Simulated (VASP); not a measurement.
Calculation: PW91 GGA, VASP's PBE PAW potentials (set 64) (plane waves; VASP).

The input files of a VASP run:

### INCAR
```
SYSTEM  =  AlB2
PREC  =  Accurate; ENCUT  =  520; LREAL  =  F
LASPH  =  T
EDIFF  =  1E-7; NELM  =  100; ALGO  =  Normal
ISMEAR  =  -5
GGA  =  91
ISIF  =  2
LWAVE  =  F; LCHARG  =  T; LORBIT  =  11
NEDOS  =  601
LEFG  =  T
```

**KPOINTS**
```
Automatic mesh
0
Gamma
13 13 10
0 0 0
```

File POSCAR:
```
AlB2
1
    1.5031654413    -2.6035584529    -0.0000000000
    1.5031654413     2.6035584529    -0.0000000000
   -0.0000000000    -0.0000000000     3.2982248430
Al B
1 2
Direct
  1.0000000000   0.0000000000   0.0000000000
  0.3333330000   0.6666670000   0.5000000000
  0.6666670000   0.3333330000   0.5000000000
```

POTCAR, in this order: Al B (PBE.64 set). Program: vasp_std.

What VASP printed:

**OSZICAR**
```
       N       E                     dE             d eps       ncg     rms          rms(c)
DAV:   1     0.747209581405E+01    0.74721E+01   -0.38877E+03  2080   0.872E+02
DAV:   2    -0.184681913330E+02   -0.25940E+02   -0.25429E+02  2888   0.124E+02
DAV:   3    -0.187796554876E+02   -0.31146E+00   -0.30919E+00  2664   0.170E+01
DAV:   4    -0.187807865575E+02   -0.11311E-02   -0.14301E-02  3264   0.781E-01
DAV:   5    -0.187807871290E+02   -0.57152E-06   -0.64532E-06  2728   0.138E-02    0.553E+00
DAV:   6    -0.173805755371E+02    0.14002E+01   -0.31687E+00  2296   0.104E+01    0.255E+00
DAV:   7    -0.171922857085E+02    0.18829E+00   -0.99429E-01  2704   0.585E+00    0.895E-01
DAV:   8    -0.171906160625E+02    0.16696E-02   -0.14633E-02  2200   0.134E+00    0.158E-01
DAV:   9    -0.171905856802E+02    0.30382E-04   -0.13792E-03  2952   0.236E-01    0.630E-02
DAV:  10    -0.171905753519E+02    0.10328E-04   -0.26566E-05  2688   0.491E-02    0.186E-02
DAV:  11    -0.171905732448E+02    0.21071E-05   -0.17426E-06  2880   0.132E-02    0.404E-03
DAV:  12    -0.171905729061E+02    0.33875E-06   -0.28065E-08  2040   0.158E-03    0.120E-03
DAV:  13    -0.171905728268E+02    0.79309E-07   -0.34188E-09  1472   0.651E-04
   1 F= -.17190573E+02 E0= -.17190573E+02  d E =0.000000E+00
```

OUTCAR:
```
------------------------ aborting loop because EDIFF is reached ----------------------------------------
  FORCE on cell =-STRESS in cart. coord.  units (eV):
  Direction    XX          YY          ZZ          XY          YZ          ZX
  --------------------------------------------------------------------------------------
  Total        0.0922771      0.0922771     -0.2770163      0.0000000     -0.0000000     -0.0000000
  in kB        5.7269098      5.7269077    -17.1922003      0.0000000     -0.0000000     -0.0000000
  external PRESSURE =      -1.9127943 kB  Pullay stress =       0.0000000 kB
  volume of cell :       25.82
      direct lattice vectors                 reciprocal lattice vectors
     1.503165441 -2.603558453  0.000000000     0.332631383 -0.192044853  0.000000000
     1.503165441  2.603558453  0.000000000     0.332631383  0.192044853  0.000000000
     0.000000000  0.000000000  3.298224843     0.000000000  0.000000000  0.303193399
 POSITION                                       TOTAL-FORCE (eV/Angst)
 -----------------------------------------------------------------------------------
      0.00000      0.00000      0.00000         0.000000     -0.000000      0.000000
      1.50317      0.86785      1.64911         0.000000     -0.000000      0.000000
      1.50317     -0.86785      1.64911        -0.000000      0.000000      0.000000
 -----------------------------------------------------------------------------------
    total drift:                                0.000000     -0.000000      0.000000
  FREE ENERGIE OF THE ION-ELECTRON SYSTEM (eV)
  ---------------------------------------------------
  free  energy   TOTEN  =       -17.1905728268 eV

  energy  without entropy=      -17.1905728268  energy(sigma->0) =      -17.19057283

 total charge

# of ion       s       p       d       tot
------------------------------------------
    1        0.355   0.345   0.000   0.701
    2        0.673   1.339   0.000   2.012
    3        0.673   1.339   0.000   2.012
--------------------------------------------------
tot          1.702   3.023   0.000   4.725

 Electric field gradients after diagonalization (V/A^2)
 (convention: |V_zz| > |V_xx| > |V_yy|)
----------------------------------------------------------------------
 ion       V_xx      V_yy      V_zz     asymmetry (V_yy - V_xx)/ V_zz
----------------------------------------------------------------------
   1      -0.294    -0.294     0.588       0.000
   2      -6.382    -6.382    12.764       0.000
   3      -6.382    -6.382    12.764       0.000
```
(Selected blocks of OUTCAR.)

For a metal the tetrahedron method with Blöchl corrections gives inexact stress and forces.

The compound is AlB2 in the AlB2 type structure. It was relaxed first. The electron count is odd and the run is not spin-polarised, which forces a metal.
